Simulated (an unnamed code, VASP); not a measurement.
## W2CSO (W2COS MXene bilayer, AB): VASP beside the unnamed code

Wanted: the spread between two codes on one cell, functional and k mesh. The cell is taken from a series of runs on this material, whose earlier steps may have relaxed, scaled, displaced or heated it; both programs get it as it stands.

Program: the unnamed code. Level of theory: plane waves, with VASP 6.6.1 beside it; r2SCAN with D4. Results are calculated unless marked as measured.

**1. The structure**

The cell holds 10 atoms: 2 S, 4 W, 2 C and 2 O. Its edges and angles: a = 3.166 Å, b = 3.166 Å, c = 31.056 Å, α = 90.0°, β = 90.0°, γ = 120.0°. Vacuum lies along c.

**2. VASP: single point, r2SCAN with D4**

With cell and atoms fixed, the geometry can't cause a difference; cores, projectors, grids and the points listed under the comparison can.

Lines of VASP's logs that name or quote its potential files are left out.

The input, INCAR:

```
SYSTEM = W2CSO
PREC = Accurate
ENCUT = 580
EDIFF = 1E-06
NELM = 300
ISMEAR = -1
SIGMA = 0.02585
LREAL = .FALSE.
ALGO = Normal
METAGGA = R2SCAN
IVDW = 13
VDW_S6 = 1
VDW_S8 = 0.6018749
VDW_A1 = 0.51559235
VDW_A2 = 5.77342911
LASPH = .TRUE.
NBANDS = 38
LORBIT = 11
LWAVE = .FALSE.
LCHARG = .FALSE.
ISIF = 2
LDIPOL = .TRUE.
IDIPOL = 3
DIPOL = 0.5 0.5 0.506
LVHAR = .TRUE.
GGA_COMPAT = .FALSE.
NELMDL = -8
LMIXTAU = .TRUE.
KPAR = 2
AMIX = 0.1
BMIX = 1E-04
```

The input, POSCAR:

```
W2CSO
1.0
    3.1657545209      0.0000000000      0.0000000000
   -1.5828772605      2.7416238373      0.0000000000
    0.0000000000      0.0000000000     31.0560126770
S W C O
2 4 2 2
Direct
    0.3333333333      0.6666666667      0.2897989543
    0.6666666666      0.3333333334      0.5524615986
    0.6666666666      0.3333333334      0.3424869222
    0.3333333333      0.6666666667      0.4121701716
    1.0000000000      0.0000000000      0.6051018536
    0.6666666666      0.3333333334      0.6750297488
    1.0000000000      0.0000000000      0.3782367870
    0.3333333333      0.6666666667      0.6409457801
    0.6666666666      0.3333333334      0.4475363254
    1.0000000000      0.0000000000      0.7102010457
```

The input, KPOINTS:

```
Automatic mesh
0
Gamma
18 18 1
0 0 0
```

The projector-augmented-wave data sets are S, W, C and O (PBE family, release 64).

Command:

```
$ mpirun -np 2 vasp_std
```

Numbers of over 12 decimals in the logs are rounded to 6 here.

The program printed:

```text
[banner, memory and clock lines left out]
running    2 mpi-ranks, on    1 nodes
 distrk:  each k-point on    1 cores,    2 groups
 distr:  one band on    1 cores,    1 groups

 POSCAR found type information on POSCAR S W C O
 POSCAR found :  4 types and      10 ions
|                                                                             |
|               ----> ADVICE to this user running VASP <----                  |
|                                                                             |
|     You enforced a specific xc type in the INCAR file but a different       |
|     [... a line on the potential file left out ...]
|     I HOPE YOU KNOW WHAT YOU ARE DOING!                                     |
|                                                                             |

 LDA part: xc-table for (None), standard interpolation
 POSCAR, INCAR and KPOINTS ok, starting setup
 FFT: planning ... GRIDC
 FFT: planning ... GRID_SOFT
 FFT: planning ... GRID
 WAVECAR not read
 entering main loop
       N       E                     dE             d eps       ncg     rms          rms(c)
DAV:   1     0.262396246220E+03    0.26240E+03   -0.25880E+04  2820   0.137E+03
DAV:   2    -0.225759864001E+03   -0.48816E+03   -0.47109E+03  3920   0.325E+02
DAV:   3    -0.277773331050E+03   -0.52013E+02   -0.50654E+02  3418   0.105E+02
DAV:   4    -0.279822386829E+03   -0.20491E+01   -0.20267E+01  3842   0.212E+01
DAV:   5    -0.279891660148E+03   -0.69273E-01   -0.69120E-01  3730   0.360E+00
DAV:   6    -0.279894373385E+03   -0.27132E-02   -0.27116E-02  4052   0.717E-01
DAV:   7    -0.279894466665E+03   -0.93279E-04   -0.93257E-04  3818   0.121E-01
DAV:   8    -0.279894470763E+03   -0.40981E-05   -0.40960E-05  3860   0.232E-02    0.621E+01
DAV:   9    -0.265028225371E+03    0.14866E+02   -0.64311E+00  3900   0.119E+01    0.511E+01
DAV:  10    -0.415804746134E+03   -0.15078E+03   -0.10709E+03  5248   0.628E+01    0.914E+01
DAV:  11    -0.334609929969E+03    0.81195E+02   -0.17740E+02  3644   0.400E+01    0.523E+01
DAV:  12    -0.256374618266E+03    0.78235E+02   -0.22413E+02  4456   0.237E+01    0.225E+01
DAV:  13    -0.259220053344E+03   -0.28454E+01   -0.30599E+01  3596   0.179E+01    0.156E+01
DAV:  14    -0.260634528257E+03   -0.14145E+01   -0.43819E+00  4006   0.809E+00    0.104E+01
[...]
DAV:  53    -0.259417591599E+03    0.21699E-04   -0.13236E-04  3628   0.641E-02    0.866E-02
DAV:  54    -0.259417574148E+03    0.17451E-04   -0.65337E-05  3742   0.478E-02    0.693E-02
DAV:  55    -0.259417573998E+03    0.15047E-06   -0.15472E-05  3482   0.228E-02    0.628E-02
DAV:  56    -0.259417570762E+03    0.32360E-05   -0.24087E-06  2492   0.118E-02    0.645E-02
DAV:  57    -0.259417569750E+03    0.10114E-05   -0.16299E-06  1780   0.675E-03    0.556E-02
DAV:  58    -0.259417566664E+03    0.30865E-05   -0.21806E-06  2490   0.813E-03    0.488E-02
DAV:  59    -0.259417569800E+03   -0.31362E-05   -0.15896E-06  2014   0.939E-03    0.493E-02
DAV:  60    -0.259417569117E+03    0.68321E-06   -0.60901E-07  1610   0.517E-03
   1 F= -.26058566E+03 E0= -.26058183E+03  d E =-.767119E-02
```

From OUTCAR (step 2):

```text
ion  position               nearest neighbor table
   1  0.333  0.667  0.290-   3 2.45   3 2.45   3 2.45
   2  0.667  0.333  0.552-   5 2.45   5 2.45   5 2.45
   3  0.667  0.333  0.342-   7 2.14   7 2.14   7 2.14   1 2.45   1 2.45   1 2.45   4 2.83   4 2.83
                             4 2.83
   4  0.333  0.667  0.412-   7 2.11   7 2.11   7 2.11   9 2.13   9 2.13   9 2.13   3 2.83   3 2.83
                             3 2.83
   5  0.000  0.000  0.605-   8 2.14   8 2.14   8 2.14   2 2.45   2 2.45   2 2.45   6 2.84   6 2.84
                             6 2.84
   6  0.667  0.333  0.675-   8 2.11   8 2.11   8 2.11  10 2.13  10 2.13  10 2.13   5 2.84   5 2.84
                             5 2.84
   7  0.000  0.000  0.378-   4 2.11   4 2.11   4 2.11   3 2.14   3 2.14   3 2.14
   8  0.333  0.667  0.641-   6 2.11   6 2.11   6 2.11   5 2.14   5 2.14   5 2.14
   9  0.667  0.333  0.448-   4 2.13   4 2.13   4 2.13
  10  0.000  0.000  0.710-   6 2.13   6 2.13   6 2.13

  LATTYP: Found a hexagonal cell.
 ALAT       =     3.1657545209
 C/A-ratio  =     9.8099876260

 Subroutine GETGRP returns: Found  6 space group operations
 (whereof  6 operations were pure point group operations)

The static configuration has the point symmetry C_3v.

 Found     37 irreducible k-points:

   k-points           NKPTS =     37   k-points in BZ     NKDIM =     37   number of bands    NBANDS=     38

   dimension x,y,z NGX =    28 NGY =   28 NGZ =  250
   dimension x,y,z NGXF=    56 NGYF=   56 NGZF=  500

   ENCUT  =  580.0 eV  42.63 Ry    6.53 a.u.   6.22  6.22 60.98*2*pi/ulx,y,z

   NELECT =      56.0000    total number of electrons

 k-points in reciprocal lattice and weights: Automatic mesh
   0.00000000  0.00000000  0.00000000       0.003
   0.05555556  0.00000000  0.00000000       0.019
   0.11111111  0.00000000  0.00000000       0.019
   0.16666667  0.00000000  0.00000000       0.019
   0.22222222  0.00000000  0.00000000       0.019
   0.27777778  0.00000000  0.00000000       0.019
   0.33333333  0.00000000  0.00000000       0.019
   0.38888889  0.00000000  0.00000000       0.019
   0.44444444  0.00000000  0.00000000       0.019
[...]
0.33333333  0.27777778  0.00000000       0.037
   0.33333333  0.33333333  0.00000000       0.006

 dipolmoment           0.000000      0.000000      0.043988 electrons x Angstroem

 average (electrostatic) potential at core
       1 -94.4983       2 -94.4541       3 -52.0112       4 -52.5871       5 -52.0104
       6 -52.6074       7 -57.3429       8 -57.3281       9 -79.3239      10 -79.2660

 E-fermi :   0.5504

 k-point     1 :       0.0000    0.0000    0.0000
  band No.  band energies     occupation
    ...
     26      -0.8356      2.00000
     27      -0.7863      2.00000
     28      -0.7863      2.00000
     29      -0.5402      2.00000
     30      -0.4366      2.00000
     31       1.2758      0.00000
     32       1.2758      0.00000
     33       1.2851      0.00000
     34       1.2851      0.00000
     35       1.8992      0.00000
    ...

 k-point     2 :       0.0556    0.0000    0.0000
  band No.  band energies     occupation
    ...
     26      -1.0653      2.00000
     27      -0.7305      2.00000
     28      -0.6796      2.00000
     29      -0.2613      2.00000
     30      -0.1815      2.00000
     31       1.3148      0.00000
     32       1.3226      0.00000
     33       1.3313      0.00000
     34       1.3411      0.00000
     35       2.0357      0.00000
    ...

 k-point     3 :       0.1111    0.0000    0.0000
  band No.  band energies     occupation
    ...
     26      -1.4440      2.00000
     27      -0.5413      2.00000
     28      -0.4895      2.00000
     29       0.0577      2.00000
     30       0.1425      2.00000
     31       1.3884      0.00000
     32       1.3971      0.00000
     33       1.5275      0.00000
     34       1.5367      0.00000
     35       2.3562      0.00000
    ...

  DFT-D4 for vdW energy calculation

  Edisp (eV):   -1.16809

  Total      -0.05996    -0.05996    -0.66910     0.00000     0.00000     0.00000
  in kB      -0.35642    -0.35642    -3.97711     0.00000     0.00000     0.00000
  external pressure =       -1.56 kB  Pullay stress =        0.00 kB

  energy-cutoff  :      580.00
  volume of cell :      269.54
      direct lattice vectors                 reciprocal lattice vectors
     3.165754521  0.000000000  0.000000000     0.315880462  0.182373670  0.000000000
    -1.582877261  2.741623837  0.000000000     0.000000000  0.364747339  0.000000000
     0.000000000  0.000000000 31.056012677     0.000000000  0.000000000  0.032199884

 POSITION                                       TOTAL-FORCE (eV/Angst)
 -----------------------------------------------------------------------------------
     -0.00000      1.82775      9.00000         0.000000      0.000000      0.045829
      1.58288      0.91387     17.15725        -0.000000      0.000000      0.043751
      1.58288      0.91387     10.63628        -0.000000      0.000000      0.092734
     -0.00000      1.82775     12.80036        -0.000000      0.000000     -0.131766
      0.00000      0.00000     18.79205        -0.000000     -0.000000      0.065889
      1.58288      0.91387     20.96373         0.000000      0.000000     -0.095443
      0.00000      0.00000     11.74653         0.000000     -0.000000     -0.059452
     -0.00000      1.82775     19.90522         0.000000     -0.000000     -0.040243
      1.58288      0.91387     13.89869         0.000000     -0.000000      0.054509
      0.00000      0.00000     22.05601        -0.000000      0.000000      0.024192
 -----------------------------------------------------------------------------------
    total drift:                                0.000001     -0.000000     -0.009044

  FREE ENERGIE OF THE ION-ELECTRON SYSTEM (eV)
  ---------------------------------------------------
  free  energy   TOTEN  =      -260.5856638046 eV

  energy  without entropy=     -260.5779926180  energy(sigma->0) =     -260.58182821

 vacuum level on the upper side and lower side of the slab         6.538         5.621

 total charge
# of ion       s       p       d       tot
------------------------------------------
    1        1.353   2.393   0.000   3.746
    2        1.357   2.384   0.000   3.741
    3        0.570   0.796   4.350   5.715
    4        0.550   0.786   4.202   5.539
    5        0.570   0.796   4.341   5.707
    6        0.549   0.787   4.190   5.527
    7        0.889   1.631   0.000   2.520
    8        0.889   1.629   0.000   2.518
    9        1.569   3.439   0.000   5.008
   10        1.569   3.437   0.000   5.005
--------------------------------------------------
tot          9.865  18.077  17.084  45.026

[... 3 further parts left out ...]
```

This run has no spin polarisation, so a moment on W, if there is one, isn't seen.

[end of part 1 of 2]

[Lines on the potential files, build, host, timing and source positions are cut from VASP's logs without a mark.]

[Logs are printed without paths, hosts, clocks, repeated set-up lines and the standing remarks that a program may print on its own settings, such as how far it seeks lower states.]

[Hosts, paths, dates, database ids (printed as entryN), source tags and the programs' standing remarks are cut or masked in the printed files.]

[VASP runs that did not converge can be left out without a line of their own.]
